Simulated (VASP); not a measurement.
```yaml
crystal:
  lattice:
    - [0.00000, 1.99104, 1.99104]
    - [1.99104, 0.00000, 1.99104]
    - [1.99104, 1.99104, 0.00000]
  atoms:
    - { symbol: Al, position: [0.00000, 0.00000, 0.00000] }
```

Level of theory: r2SCAN meta-GGA, VASP's PBE PAW potentials (set 64) (plane waves; VASP). Run with 480 eV cut-off, 18×18×18 Γ-centred mesh, first-order Methfessel-Paxton smearing of 0.10 eV, potentials Al.

Each row applies one change to this cell, which was relaxed at other settings and keeps the small stress of the first row; at a fixed cut-off the stress holds a Pulay part, so it need not integrate to ΔE exactly. Stress is in GPa, positive when the cell is compressed.

| change | ΔE (meV/atom) | σxx | σyy | σzz | largest shear component, with its sign (GPa) | largest force (eV/Å) |
|---|---|---|---|---|---|---|
| none | 0.0 | 0.32 | 0.32 | 0.32 | 0.00 | 0.000 |
| biaxial strain of +0.5 % in the xy plane | 0.1 | -0.42 | -0.42 | -0.88 | 0.00 | 0.000 |
| biaxial strain of -0.5 % in the xy plane | 0.7 | 1.19 | 1.19 | 1.53 | 0.00 | 0.000 |
| biaxial strain of +1.0 % in the xy plane | 0.9 | -1.22 | -1.22 | -1.82 | 0.00 | 0.000 |
| biaxial strain of -1.0 % in the xy plane | 2.3 | 2.34 | 2.34 | 2.42 | 0.00 | 0.000 |
| biaxial strain of +1.5 % in the xy plane | 2.5 | -2.14 | -2.14 | -2.42 | 0.00 | 0.000 |
| biaxial strain of -1.5 % in the xy plane | 5.2 | 3.60 | 3.60 | 3.17 | 0.00 | 0.000 |
| biaxial strain of +2.0 % in the xy plane | 5.2 | -3.19 | -3.19 | -2.71 | 0.00 | 0.000 |
| biaxial strain of -2.0 % in the xy plane | 9.3 | 4.69 | 4.69 | 4.40 | 0.00 | 0.000 |
| biaxial strain of +2.5 % in the xy plane | 9.0 | -4.26 | -4.26 | -2.84 | 0.00 | 0.000 |
| biaxial strain of -2.5 % in the xy plane | 14.2 | 5.93 | 5.93 | 5.47 | 0.00 | 0.000 |
| biaxial strain of +3.0 % in the xy plane | 13.8 | -5.11 | -5.11 | -3.18 | 0.00 | 0.000 |
| biaxial strain of -3.0 % in the xy plane | 20.6 | 7.52 | 7.52 | 6.06 | 0.00 | 0.000 |

Failed runs are left out, and for metals the shear rows, which the mesh's noise covers. That noise also covers the difference between σxx and σzz here: from -1.0 % to +1.5 % σzz changes more than σxx, which would mean C11 < C12, whereas fcc Al is stable, with C11 > C12. Read the trend of ΔE and of the mean stress; the single components are not converged on this mesh and should not be used for elastic constants.

The compound is Al in the fcc structure.
